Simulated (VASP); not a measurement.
Write the native input for VASP 6.6.1 that does the following.

| Property | Result |
| --- | --- |
| Task | single point |
| Functional | PBE |
| Potentials or basis | VASP PAW PBE potentials, release 64 (Au, In_d) |
| Cutoff | 520 eV |
| k mesh | 3 × 3 × 1 |
| Occupations | fermi-dirac, width 0.05 eV |
| Spin | no spin polarisation |
| Dipole correction | no |
| Further INCAR settings | LREAL = Auto; ALGO = Fast; EDIFF = 1e-07; NBANDS = 106 |

The structure of InAu3 lies in POSCAR:

```
InAu3
1.0
    5.0448030000      0.0000000000      0.0000000000
    0.0040680000      5.7183850000      0.0000000000
    0.0000000000      0.0000000000     16.2227900000
Au In
12 4
Direct
    0.6891205037      0.0110165720      0.0599722982
    0.6569791133      0.0169121177      0.3603738321
    0.3444677590      0.4985290427      0.2101634183
    0.3114708576      0.4753891177      0.5062450417
    0.8255481155      0.2579621694      0.2098913319
    0.8280092034      0.2233742569      0.5056275154
    0.8254288335      0.7490522237      0.2194808045
    0.8109613478      0.7238839288      0.5048019484
    0.1803623600      0.7496128715      0.0665066243
    0.1706362809      0.7385886050      0.3589979282
    0.1733164298      0.2479731603      0.0675303693
    0.1500560053      0.2445954583      0.3515844685
    0.3280452745      0.9951363890      0.2137390671
    0.3337840129      0.9696190445      0.5110566062
    0.6645129871      0.5134928830      0.0561625960
    0.6640698181      0.4937535685      0.3557015162
```

The cell was built by a generator and needn't be a form met in nature.

One way to write it, as run:

INCAR

```
SYSTEM = InAu3
PREC     = Accurate       ! precision mode
ENCUT    = 520            ! plane-wave cutoff, eV
EDIFF    = 1E-7           ! SCF threshold, eV
ISMEAR   = -1             ! smearing method
SIGMA    = 0.05           ! smearing width, eV
LREAL    = Auto         
LASPH    = .True.         ! aspherical terms in the spheres
NELM     = 80             ! most SCF steps
ALGO     = Fast           ! electronic algorithm
ISIF     = 2              ! what is computed and relaxed
LWAVE    = .False.        ! write WAVECAR
LCHARG   = .False.        ! write CHGCAR
GGA      = PE             ! functional
NBANDS   = 106            ! bands
```

KPOINTS

```
regular mesh
0
Gamma
  3 3 1
  0 0 0
```

Potentials or basis: VASP PAW PBE potentials, release 64 (Au, In_d).

The run is started by

```sh
$ cat potpaw_PBE.64/Au/POTCAR potpaw_PBE.64/In_d/POTCAR > POTCAR
$ mpirun -np 1 vasp_std > vasp.out
```

Results of the run:

| Property | Result |
| --- | --- |
| Largest force | 0.872 eV/Å |
| Band gap on the k mesh | none (metal or under the smearing width) |

Caveat: the k mesh is coarse (spacing up to 0.42 Å⁻¹), so the values aren't converged.

Run time: 8.9 min on 1 thread of Intel(R) Xeon(R) Platinum 8559C (Emerald Rapids), with other jobs on the host, peak memory 0.59 GiB.
